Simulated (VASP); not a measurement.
Input of a VASP 6.6.1 run:

The input INCAR:

```
PREC = Accurate ; ENCUT = 520
EDIFF = 1E-7 ; ISMEAR = -1
SIGMA = 0.05 ; LREAL = False
LASPH = True ; NELM = 80
ALGO = Normal ; ISIF = 2
LWAVE = False ; LCHARG = True
GGA = PS ; LELF = True
LVHAR = True ; NBANDS = 30
```

File KPOINTS:

```
Automatic mesh
0
Gamma
  9 9 9
```

The input POSCAR:

```
SnPt3
1.0
    4.0066311527      0.0000000000      0.0000000000
    0.0000000000      4.0066311527      0.0000000000
    0.0000000000      0.0000000000      4.0066311527
Sn Pt
1 3
Direct
    0.0000000000      0.0000000000      0.0000000000
    0.0000000000      0.5000000000      0.5000000000
    0.5000000000      0.0000000000      0.5000000000
    0.5000000000      0.5000000000      0.0000000000
```

Potentials or basis: VASP PAW PBE potentials, release 64 (Sn_d, Pt).

The run is started by

```bash
$ cat potpaw_PBE.64/Sn_d/POTCAR potpaw_PBE.64/Pt/POTCAR > POTCAR
$ mpirun -np 1 vasp_std > vasp.out
```

Question: Predict the band gap on the k mesh.

Answer: Zero (band 22 reaches 11.86 eV, above the bottom of band 23 at 11.45 eV).

Question: Estimate the pressure.

Answer: -0.1 GPa.

Caveat: the PAW data sets were made with another functional, which shifts forces and pressure a little; spin-orbit coupling is left out, which moves the levels of the heavy elements.

The PBEsol single point behind this (4 atoms in its input) needed 48 s on one MPI rank of AMD EPYC 7R43 (Zen 3). The host was shared with other jobs, which can slow a run.
